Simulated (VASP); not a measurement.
BaF₂ (fluorite) is relaxed at rising pressure, each step from the one before. Symmetry mostly holds the structure type, and other phases were not tried. The mesh follows the cell, and a change of mesh leaves a small step in the series.

Consider the following.

```
CELL_PARAMETERS angstrom
      0.00000     3.08817     3.08817
      3.08817     0.00000     3.08817
      3.08817     3.08817     0.00000
ATOMIC_POSITIONS crystal
  Ba 0.00000 0.00000 0.00000
  F  0.25000 0.25000 0.25000
  F  0.75000 0.75000 0.75000
```

Computed with PBEsol GGA, VASP's PBE PAW potentials (set 64) (plane waves; VASP). Settings: 620 eV cut-off, 6×6×6 Γ-centred mesh, Gaussian smearing of 0.050 eV, potentials Ba_sv F.

| P (GPa) | V (Å³/atom) | H − H(0) (eV/atom) | space group | k-mesh |
|---|---|---|---|---|
| 0 | 19.63 | 0.000 | Fm-3m | 6×6×6 |
| 5 | 18.30 | 0.593 | Fm-3m | 6×6×6 |
| 10 | 17.39 | 1.152 | Fm-3m | 7×7×7 |
| 20 | 16.09 | 2.197 | Fm-3m | 7×7×7 |
| 30 | 15.15 | 3.172 | Fm-3m | 7×7×7 |
| 45 | 14.13 | 4.542 | Fm-3m | 7×7×7 |

Pressures at which the relaxation failed are left out.

The compound is BaF2 in the fluorite structure.
